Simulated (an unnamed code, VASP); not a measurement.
# Ti2CN: VASP beside the unnamed code

Aim: how closely do two programs agree when they are given the same cell, functional and k mesh? The cell is generated by rule, not measured, and may not be a known phase. The cell is taken from a series of runs on this material, whose earlier steps may have relaxed, scaled, displaced or heated it; both programs get it as it stands.

Main program and level: unnamed code; plane waves, with VASP 6.6.1 beside it; LDA.

The structure was built from a prototype and need not be the compound's stable phase.

### Step 1. Starting point

Symmetry: P4/nmm, No. 129, tetragonal system. The conventional cell has a = 2.977 Å, b = 2.977 Å, c = 8.459 Å, α = 90.00°, β = 90.00°, γ = 90.00°. Nearest to C lie 6 Ti at 2.06 to 2.13 Å. Nearest to N lie 6 Ti at 2.11 to 2.14 Å. Ti has 1 C at 2.06 Å and 5 N at 2.11 to 2.13 Å nearest. Nearest to Ti lie 5 C at 2.11 to 2.13 Å and 1 N at 2.14 Å. Farther neighbours and most contacts between anions are not listed.

Coordinates:

```cif
data_structure
_symmetry_space_group_name_H-M 'P 1'
_symmetry_Int_Tables_number 1
_cell_length_a 2.9772
_cell_length_b 2.9772
_cell_length_c 8.4586
_cell_angle_alpha 90.000
_cell_angle_beta 90.000
_cell_angle_gamma 90.000
_cell_volume 74.98
loop_
_atom_site_label
_atom_site_type_symbol
_atom_site_fract_x
_atom_site_fract_y
_atom_site_fract_z
_atom_site_occupancy
C1 C 0.50000 0.50000 0.49781 1
C2 C 0.00000 0.00000 0.75219 1
N3 N 0.50000 0.50000 0.00251 1
N4 N 0.00000 0.00000 0.24749 1
Ti5 Ti 0.00000 0.00000 0.99557 1
Ti6 Ti 0.50000 0.50000 0.25443 1
Ti7 Ti 0.00000 0.00000 0.50059 1
Ti8 Ti 0.50000 0.50000 0.74941 1
```

### Step 2. VASP: relaxation of cell and atoms, LDA, pair 1

The relaxed volume is the usual yardstick between codes: in a stiff, nearly cubic crystal its relative difference is about their pressure difference at one cell divided by the bulk modulus.

Lines of VASP's logs that name or quote its potential files are left out.

The input, INCAR:

```
SYSTEM = Ti2CN
PREC = Accurate
ENCUT = 600
EDIFF = 1E-07
NELM = 120
ISMEAR = 0
SIGMA = 0.1
LREAL = .FALSE.
ALGO = Normal
GGA = CA
NBANDS = 41
LASPH = .TRUE.
LORBIT = 11
LWAVE = .FALSE.
LCHARG = .FALSE.
ISIF = 3
IBRION = 2
NSW = 80
EDIFFG = -0.005
GGA_COMPAT = .FALSE.
NELMIN = 4
KPAR = 2
```

The input, POSCAR:

```
Ti2CN
1.0
    2.1052010000      2.1052010000      0.0000000000
   -2.1052010000      2.1052010000      0.0000000000
    0.0000000000      0.0000000000      8.4586210000
C N Ti
2 2 4
Direct
    0.5000000000      0.5000000000      0.4978083307
    0.0000000000      0.0000000000      0.7521917580
    0.5000000000      0.5000000000      0.0025122298
    0.0000000000      0.0000000000      0.2474877406
    0.0000000000      0.0000000000      0.9955654710
    0.5000000000      0.5000000000      0.2544346177
    0.0000000000      0.0000000000      0.5005872707
    0.5000000000      0.5000000000      0.7494128180
```

The input, KPOINTS:

```
Automatic mesh
0
Gamma
10 10 4
0 0 0
```

Potentials, in the order of the species: C, N and Ti_sv (LDA family, release 64).

On the command line:

```bash
$ mpirun -np 2 vasp_std
```

Numbers of over 12 decimals in the logs are rounded to 6 here.

Log:

```text
[banner, memory and clock lines left out]
running    2 mpi-ranks, on    1 nodes
 distrk:  each k-point on    1 cores,    2 groups
 distr:  one band on    1 cores,    1 groups

 POSCAR found type information on POSCAR C N Ti
 POSCAR found :  3 types and       8 ions
 LDA part: xc-table for (Slater(with rela. corr.)+CA(PZ))
 , standard interpolation
 POSCAR, INCAR and KPOINTS ok, starting setup
 FFT: planning ... GRIDC
 FFT: planning ... GRID_SOFT
 FFT: planning ... GRID
 WAVECAR not read
 entering main loop
       N       E                     dE             d eps       ncg     rms          rms(c)
DAV:   1     0.949318639150E+03    0.94932E+03   -0.35057E+04  5166   0.221E+03
DAV:   2     0.581244648672E+02   -0.89119E+03   -0.86499E+03  5166   0.642E+02
DAV:   3    -0.941307240978E+02   -0.15226E+03   -0.14820E+03  7848   0.217E+02
DAV:   4    -0.106205755406E+03   -0.12075E+02   -0.11987E+02  7228   0.616E+01
DAV:   5    -0.106842523637E+03   -0.63677E+00   -0.63578E+00  8084   0.130E+01    0.385E+01
DAV:   6    -0.858965017473E+02    0.20946E+02   -0.18339E+02  7494   0.904E+01    0.142E+01
DAV:   7    -0.855881718349E+02    0.30833E+00   -0.42836E+01  7292   0.396E+01    0.107E+01
DAV:   8    -0.846700981099E+02    0.91807E+00   -0.98723E+00  7364   0.183E+01    0.696E+00
DAV:   9    -0.846800611603E+02   -0.99631E-02   -0.19969E+00  7739   0.998E+00    0.261E+00
DAV:  10    -0.846116488983E+02    0.68412E-01   -0.63886E-01  7087   0.561E+00    0.877E-01
DAV:  11    -0.846164331031E+02   -0.47842E-02   -0.57193E-02  7962   0.151E+00    0.380E-01
DAV:  12    -0.846151856890E+02    0.12474E-02   -0.11967E-02  7387   0.876E-01    0.112E-01
DAV:  13    -0.846153168953E+02   -0.13121E-03   -0.11103E-03  7316   0.226E-01    0.714E-02
DAV:  14    -0.846152382098E+02    0.78685E-04   -0.60234E-04  7385   0.204E-01    0.171E-02
DAV:  15    -0.846152385770E+02   -0.36712E-06   -0.38315E-05  7516   0.436E-02    0.856E-03
DAV:  16    -0.846152382817E+02    0.29529E-06   -0.23069E-06  7866   0.999E-03    0.454E-03
DAV:  17    -0.846152380156E+02    0.26608E-06   -0.38151E-06  6460   0.100E-02    0.318E-03
DAV:  18    -0.846152378828E+02    0.13282E-06   -0.80256E-07  6059   0.600E-03    0.591E-04
DAV:  19    -0.846152378806E+02    0.21846E-08   -0.63445E-08  3860   0.160E-03
   1 F= -.84615238E+02 E0= -.84609388E+02  d E =-.846152E+02
[...]
2 F= -.84616829E+02 E0= -.84611379E+02  d E =-.159121E-02
[...]
3 F= -.84617269E+02 E0= -.84611681E+02  d E =-.203109E-02
[...]
4 F= -.84618234E+02 E0= -.84613055E+02  d E =-.965037E-03
[...]
5 F= -.84618243E+02 E0= -.84613029E+02  d E =-.973762E-03
[...]
6 F= -.84618358E+02 E0= -.84613184E+02  d E =-.115455E-03
[...]
7 F= -.84618359E+02 E0= -.84613182E+02  d E =-.115956E-03
 curvature:  -0.48 expect dE=-0.150E-04 dE for cont linesearch -0.446E-08
 trial: gam= 0.11981 g(F)=  0.221E-04 g(S)=  0.905E-05 ort =-0.167E-05 (trialstep = 0.910E+00)
 search vector abs. value=  0.350E-04
 bond charge predicted
       N       E                     dE             d eps       ncg     rms          rms(c)
DAV:   1    -0.846183659012E+02   -0.71831E-05   -0.49476E-03  5252   0.575E-01    0.312E-02
DAV:   2    -0.846183808665E+02   -0.14965E-04   -0.35743E-04  6825   0.135E-01    0.233E-02
DAV:   3    -0.846183760779E+02    0.47886E-05   -0.46700E-05  7579   0.583E-02    0.132E-02
DAV:   4    -0.846183726157E+02    0.34622E-05   -0.15549E-05  7650   0.322E-02    0.380E-03
DAV:   5    -0.846183726369E+02   -0.21185E-07   -0.28491E-06  7490   0.120E-02    0.239E-03
DAV:   6    -0.846183726536E+02   -0.16655E-07   -0.24864E-07  4774   0.388E-03
   8 F= -.84618373E+02 E0= -.84613187E+02  d E =-.139595E-04
 trial-energy change:   -0.000014  1 .order   -0.000014   -0.000028   -0.000001
 step:   0.9400(harm=  0.9366)  dis= 0.00061  next Energy=   -84.618373 (dE=-0.140E-04)
 reached required accuracy - stopping structural energy minimisation
```

Parts of OUTCAR (step 2):

```text
ion  position               nearest neighbor table
   1  0.500  0.500  0.498-   6 2.06   7 2.11   7 2.11   7 2.11   7 2.11   8 2.13
   2  0.000  0.000  0.752-   5 2.06   8 2.11   8 2.11   8 2.11   8 2.11   7 2.13
   3  0.500  0.500  0.003-   5 2.11   5 2.11   5 2.11   5 2.11   6 2.13   8 2.14
   4  0.000  0.000  0.247-   6 2.11   6 2.11   6 2.11   6 2.11   5 2.13   7 2.14
   5  0.000  0.000  0.996-   2 2.06   3 2.11   3 2.11   3 2.11   3 2.11   4 2.13
   6  0.500  0.500  0.254-   1 2.06   4 2.11   4 2.11   4 2.11   4 2.11   3 2.13
   7  0.000  0.000  0.501-   1 2.11   1 2.11   1 2.11   1 2.11   2 2.13   4 2.14
   8  0.500  0.500  0.749-   2 2.11   2 2.11   2 2.11   2 2.11   1 2.13   3 2.14

  LATTYP: Found a simple tetragonal cell.
 ALAT       =     2.9772038057
 C/A-ratio  =     2.8411293119

 Subroutine GETGRP returns: Found 16 space group operations
 (whereof  8 operations were pure point group operations)

The static configuration has the point symmetry C_4v.
 The point group associated with its full space group is D_4h.

 Found     63 irreducible k-points:

   k-points           NKPTS =     63   k-points in BZ     NKDIM =     63   number of bands    NBANDS=     41

   dimension x,y,z NGX =    24 NGY =   24 NGZ =   70
   dimension x,y,z NGXF=    48 NGYF=   48 NGZF=  140

   ENCUT  =  600.0 eV  44.10 Ry    6.64 a.u.   5.95  5.95 16.89*2*pi/ulx,y,z

   NELECT =      66.0000    total number of electrons

 k-points in reciprocal lattice and weights: Automatic mesh
   0.00000000  0.00000000  0.00000000       0.003
   0.10000000  0.00000000  0.00000000       0.010
   0.20000000  0.00000000  0.00000000       0.010
   0.30000000  0.00000000  0.00000000       0.010
   0.40000000  0.00000000  0.00000000       0.010
   0.50000000  0.00000000  0.00000000       0.005
   0.10000000  0.10000000  0.00000000       0.010
   0.20000000  0.10000000  0.00000000       0.020
   0.30000000  0.10000000  0.00000000       0.020
[...]
0.50000000  0.40000000  0.50000000       0.010
   0.50000000  0.50000000  0.50000000       0.003

 average (electrostatic) potential at core
       1 -47.3914       2 -47.3914       3 -58.0892       4 -58.0892       5 -70.5718
       6 -70.5717       7 -69.8061       8 -69.8061

 E-fermi :  10.8996

 k-point     1 :       0.0000    0.0000    0.0000
  band No.  band energies     occupation
    ...
     34      10.8034      1.82636
     35      10.8574      1.44978
     36      10.8574      1.44978
     37      10.9455      0.51622
     38      10.9455      0.51622
     39      11.8411      0.00000
     40      11.9848      0.00000
     41      12.3245      0.00000

 k-point     2 :       0.1000    0.0000    0.0000
  band No.  band energies     occupation
    ...
     32       9.8686      2.00000
     33      10.1221      2.00000
     34      10.1935      2.00000
     35      10.7064      1.99372
     36      10.8620      1.40508
     37      11.4274      0.00000
     38      11.4885      0.00000
     39      12.3775      0.00000
     40      12.6322      0.00000
     41      12.6442      0.00000

 k-point     3 :       0.2000    0.0000    0.0000
  band No.  band energies     occupation
    ...
     30       8.8513      2.00000
     31       9.0141      2.00000
     32       9.0558      2.00000
     33      10.3628      2.00000
     34      10.9056      0.93258
     35      11.0444      0.04058
     36      11.5140      0.00000
     37      11.9793      0.00000
     38      12.1083      0.00000
     39      12.8245      0.00000
    ...

  Total       -0.0030227     -0.0030227     -0.0041949      0.0000000     -0.0000000      0.0000000
  in kB       -0.0644552     -0.0644552     -0.0894512      0.0000000     -0.0000000      0.0000000
  external PRESSURE =      -0.0727872 kB  Pullay stress =       0.0000000 kB

  energy-cutoff  :      600.00
  volume of cell :       75.14
      direct lattice vectors                 reciprocal lattice vectors
     2.109131112  2.109131112  0.000000000     0.237064447  0.237064447  0.000000000
    -2.109131112  2.109131112  0.000000000    -0.237064447  0.237064447 -0.000000000
    -0.000000000  0.000000000  8.445249570    -0.000000000 -0.000000000  0.118409763

 POSITION                                       TOTAL-FORCE (eV/Angst)
 -----------------------------------------------------------------------------------
     -0.00000      2.10913      4.20064        -0.000000      0.000000      0.000044
     -0.00000      4.21826      6.35592         0.000000     -0.000000     -0.000044
     -0.00000      2.10913      0.01967        -0.000000      0.000000      0.002025
     -2.10913      2.10913      2.09164         0.000000     -0.000000     -0.002025
      2.10913      2.10913      8.41985        -0.000000      0.000000      0.001472
     -0.00000      2.10913      2.13671         0.000000     -0.000000     -0.001472
     -0.00000      0.00000      4.22395        -0.000000      0.000000      0.002245
     -0.00000      2.10913      6.33261         0.000000     -0.000000     -0.002245
 -----------------------------------------------------------------------------------
    total drift:                                0.000000     -0.000000      0.000580

  FREE ENERGIE OF THE ION-ELECTRON SYSTEM (eV)
  ---------------------------------------------------
  free  energy   TOTEN  =       -84.6183726536 eV

  energy  without entropy=      -84.6080019711  energy(sigma->0) =      -84.61318731

 reached required accuracy - stopping structural energy minimisation

 total charge
# of ion       s       p       d       tot
------------------------------------------
    1        0.891   1.565   0.000   2.456
    2        0.891   1.565   0.000   2.456
    3        1.233   2.477   0.000   3.710
    4        1.233   2.477   0.000   3.710
    5        2.199   6.261   2.004  10.464
    6        2.199   6.261   2.004  10.464
    7        2.211   6.284   2.065  10.560
    8        2.211   6.284   2.065  10.560
--------------------------------------------------
tot         13.067  33.173   8.137  54.377

[... 3 further parts left out ...]
```

CONTCAR:

```
Ti2CN
   1.00000000000000
     2.1091311122786900    2.1091311122786900    0.0000000000000000
    -2.1091311122786900    2.1091311122786900    0.0000000000000000
    -0.0000000000000000    0.0000000000000000    8.4452495695059646
  C               N               Ti
     2     2     4
Direct
     0.5000000000000000    0.5000000000000000    0.4973968307484454
     1.0000000000000000    1.0000000000000000    0.7526032579515600
     0.5000000000000000    0.5000000000000000    0.0023291786033213
     0.0000000000000000    1.0000000000000000    0.2476707917966763
     1.0000000000000000    0.0000000000000000    0.9969924552551265
     0.5000000000000000    0.5000000000000000    0.2530076334448719
     0.0000000000000000    0.0000000000000000    0.5001570594039413
     0.5000000000000000    0.5000000000000000    0.7498430292960643
```

(Part 1 of 2 ends here.)

[Lines on the potential files, build, host, timing and source positions are cut from VASP's logs without a mark.]

[Logs are printed without paths, hosts, clocks, repeated set-up lines and the standing remarks that a program may print on its own settings, such as how far it seeks lower states.]

[Hosts, paths, dates, database ids (printed as entryN), source tags and the programs' standing remarks are cut or masked in the printed files.]

[VASP runs that did not converge can be left out without a line of their own.]
